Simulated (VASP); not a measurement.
Output of a VASP run:

**OUTCAR**
```
 ion  position               nearest neighbor table
   1  0.333  0.667  0.913-   8 2.80   7 3.02   7 3.02   7 3.02
   2  0.667  0.333  0.087-   7 2.80   8 3.02   8 3.02   8 3.02
   3  0.667  0.333  0.413-   7 2.80   8 3.02   8 3.02   8 3.02
   4  0.333  0.667  0.587-   8 2.80   7 3.02   7 3.02   7 3.02
   5  0.000  0.000  0.250-   8 2.70   8 2.70   8 2.70
   6  0.000  0.000  0.750-   7 2.70   7 2.70   7 2.70
   7  0.667  0.333  0.750-   6 2.70   6 2.70   6 2.70   2 2.80   3 2.80   4 3.02   1 3.02   4 3.02
                             1 3.02   1 3.02   4 3.02
   8  0.333  0.667  0.250-   5 2.70   5 2.70   5 2.70   1 2.80   4 2.80   2 3.02   3 3.02   2 3.02
                             3 3.02   3 3.02   2 3.02
  LATTYP: Found a hexagonal cell.
 ALAT       =     4.6723200000
 C/A-ratio  =     1.7770957469
 Subroutine PRICEL returns:
 Original cell was already a primitive cell.
 Subroutine GETGRP returns: Found 24 space group operations
The static configuration has the point symmetry D_3d.
 The point group associated with its full space group is D_6h.
The dynamic configuration has the point symmetry D_3d.
 Subroutine INISYM returns: Found 24 space group operations
 Subroutine IBZKPT returns following result:
 Found      8 irreducible k-points:

 Following reciprocal coordinates:
            Coordinates               Weight
  0.000000  0.000000  0.000000      1.000000
  0.250000 -0.000000  0.000000      6.000000
  0.500000 -0.000000  0.000000      3.000000
  0.250000  0.250000  0.000000      6.000000
  0.000000  0.000000  0.500000      1.000000
  0.250000 -0.000000  0.500000      6.000000
  0.500000 -0.000000  0.500000      3.000000
  0.250000  0.250000  0.500000      6.000000
   k-points           NKPTS =      8   k-points in BZ     NKDIM =      8   number of bands    NBANDS=     19
   number of dos      NEDOS =    301   number of ions     NIONS =      8
   total plane-waves  NPLWV =  48600
   dimension x,y,z NGX =    30 NGY =   30 NGZ =   54
   dimension x,y,z NGXF=    60 NGYF=   60 NGZF=  108
   ions per type =               6   2
   PREC   = accura    normal or accurate (medium, high low for compatibility)
   ISTART =      0    job   : 0-new  1-cont  2-samecut
   ICHARG =      2    charge: 1-file 2-atom 10-const
   ISPIN  =      1    spin polarized calculation?
   LNONCOLLINEAR =      F non collinear calculations
   LSORBIT =      F    spin-orbit coupling
   INIWAV =      1    electr: 0-lowe 1-rand  2-diag
   ENCUT  =  400.0 eV  29.40 Ry    5.42 a.u.   7.62  7.62 13.54*2*pi/ulx,y,z
   NELM   =    100;   NELMIN=  2; NELMDL= -5     # of ELM steps
   EDIFF  = 0.1E-05   stopping-criterion for ELM
   LREAL  =      F    real-space projection
   NLSPLINE    = F    spline interpolate recip. space projectors
   LMAXMIX     =    4 max onsite mixed and CHGCAR
   VOSKOWN=      0    Vosko Wilk Nusair interpolation
   EDIFFG = 0.1E-04   stopping-criterion for IOM
   NSW    =      0    number of steps for IOM
   NBLOCK =      1;   KBLOCK =      1    inner block; outer block
   IBRION =     -1    ionic relax: 0-MD 1-quasi-New 2-CG
   NFREE  =      0    steps in history (QN), initial steepest desc. (CG)
   ISIF   =      2    stress and relaxation
   ISYM   =      2    0-nonsym 1-usesym 2-fastsym
   TEIN   =    0.0    initial temperature
   TEBEG  =    0.0;   TEEND  =   0.0 temperature during run
   SMASS  =  -3.00    Nose mass-parameter (am)
   PSTRESS=    0.0 pullay stress
   NELECT =      28.0000    total number of electrons
   EFERMI =   0.00;   METHOD = LEGACY
   ISMEAR =    -1;   SIGMA  =   0.02  broadening in eV -4-tet -1-fermi 0-gaus
   IALGO  =     38    algorithm
   LDIAG  =      T    sub-space diagonalisation (order eigenvalues)
   IMIX   =      4    mixing-type and parameters
     AMIX     =   0.40;   BMIX     =  1.00
     AMIX_MAG =   1.60;   BMIX_MAG =  1.00
     AMIN     =   0.10
   GGA     = PS    functional components
   VOSKOWN =     0    Vosko Wilk Nusair interpolation
   LHFCALC =     F    Hartree Fock is set to
   LHFONE  =     F    Hartree Fock one center treatment
   AEXX    =    0.0000 exact exchange contribution
   IVDW    =     0    specifies the selected vdW correction
...
```

File OSZICAR:
```
       N       E                     dE             d eps       ncg     rms          rms(c)
DAV:   1     0.128361568530E+03    0.12836E+03   -0.10916E+04   304   0.123E+03
DAV:   2    -0.126623367639E+01   -0.12963E+03   -0.12476E+03   345   0.293E+02
DAV:   3    -0.232025393722E+02   -0.21936E+02   -0.21867E+02   519   0.722E+01
DAV:   4    -0.261869320457E+02   -0.29844E+01   -0.29756E+01   495   0.403E+01
DAV:   5    -0.265806592038E+02   -0.39373E+00   -0.39365E+00   527   0.896E+00    0.469E+00
DAV:   6    -0.262119887685E+02    0.36867E+00   -0.50801E-01   359   0.301E+00    0.294E+00
DAV:   7    -0.261207336124E+02    0.91255E-01   -0.46713E-01   364   0.242E+00    0.698E-01
DAV:   8    -0.261234519451E+02   -0.27183E-02   -0.95388E-02   398   0.159E+00    0.210E-01
DAV:   9    -0.261236711388E+02   -0.21919E-03   -0.44208E-03   509   0.378E-01    0.131E-01
DAV:  10    -0.261238603122E+02   -0.18917E-03   -0.65217E-04   437   0.201E-01    0.862E-02
DAV:  11    -0.261238743063E+02   -0.13994E-04   -0.73809E-05   399   0.761E-02    0.180E-02
DAV:  12    -0.261238703825E+02    0.39238E-05   -0.17938E-05   498   0.253E-02    0.367E-03
DAV:  13    -0.261238697637E+02    0.61880E-06   -0.21138E-06   332   0.101E-02
   1 F= -.26123870E+02 E0= -.26123870E+02  d E =-.458874E-10
```

**OUTCAR**
```
------------------------ aborting loop because EDIFF is reached ----------------------------------------
  FORCE on cell =-STRESS in cart. coord.  units (eV):
  Direction    XX          YY          ZZ          XY          YZ          ZX
  --------------------------------------------------------------------------------------
  Total       -2.3298852     -2.3298854     -2.2745457     -0.0000000      0.0000000      0.0000000
  in kB      -23.7796731    -23.7796752    -23.2148582     -0.0000000      0.0000000      0.0000000
  external PRESSURE =     -23.5914022 kB  Pullay stress =       0.0000000 kB
  volume of cell :      156.98
      direct lattice vectors                 reciprocal lattice vectors
     4.672320000  0.000000000  0.000000000     0.214026437  0.123568215  0.000000000
    -2.336160000  4.046348000  0.000000000     0.000000000  0.247136430  0.000000000
     0.000000000  0.000000000  8.303160000     0.000000000  0.000000000  0.120436075
 POSITION                                       TOTAL-FORCE (eV/Angst)
 -----------------------------------------------------------------------------------
     -0.00000      2.69757      7.57771        -0.000000     -0.000000     -0.001809
      2.33616      1.34878      0.72545         0.000000      0.000000      0.001809
      2.33616      1.34878      3.42613        -0.000000      0.000000     -0.001809
     -0.00000      2.69757      4.87703         0.000000      0.000000      0.001809
      0.00000      0.00000      2.07579         0.000000     -0.000000      0.000000
      0.00000      0.00000      6.22737         0.000000     -0.000000      0.000000
      2.33616      1.34878      6.22737        -0.000000      0.000000      0.000000
     -0.00000      2.69757      2.07579         0.000000     -0.000000      0.000000
 -----------------------------------------------------------------------------------
    total drift:                               -0.000661      0.000381     -0.000001
  FREE ENERGIE OF THE ION-ELECTRON SYSTEM (eV)
  ---------------------------------------------------
  free  energy   TOTEN  =       -26.1238697637 eV

  energy  without entropy=      -26.1238697636  energy(sigma->0) =      -26.12386976
```
(Selected blocks of OUTCAR.)

### POSCAR
```
Li3Sb
1
    4.6723200000     0.0000000000     0.0000000000
   -2.3361600000     4.0463480000     0.0000000000
    0.0000000000     0.0000000000     8.3031600000
Li Sb
6 2
Direct
  0.3333330000   0.6666670000   0.9126300000
  0.6666670000   0.3333330000   0.0873700000
  0.6666670000   0.3333330000   0.4126300000
  0.3333330000   0.6666670000   0.5873700000
  0.0000000000   0.0000000000   0.2500000000
  0.0000000000   0.0000000000   0.7500000000
  0.6666670000   0.3333330000   0.7500000000
  0.3333330000   0.6666670000   0.2500000000
```

### Question
Write an INCAR and KPOINTS that could have produced this output.

### Answer
One answer among several that fit: the input of the run itself, PBEsol GGA, plane waves, VASP's PBE PAW potentials (set 64).

**INCAR**
```
SYSTEM = Li3Sb
PREC = Accurate
ENCUT = 400
EDIFF = 1E-6
NELM = 100
ALGO = Normal
LREAL = .FALSE.
LASPH = .TRUE.
ISMEAR = -1
SIGMA = 0.02
GGA = PS
LMAXMIX = 4
LWAVE = .FALSE.
LCHARG = .FALSE.
ISIF = 2
```

File KPOINTS:
```
Automatic mesh
0
Gamma
4 4 2
0 0 0
```

POTCAR, in this order: Li_sv Sb (PBE.64 set). Program: vasp_std.

At this cut-off the stress carries a Pulay error, which pulls relaxed volumes low.

The structure comes from a computed database's Li3Sb entry (P6_3/mmc); how it stands against other phases isn't given here. The cell was not relaxed at this level.
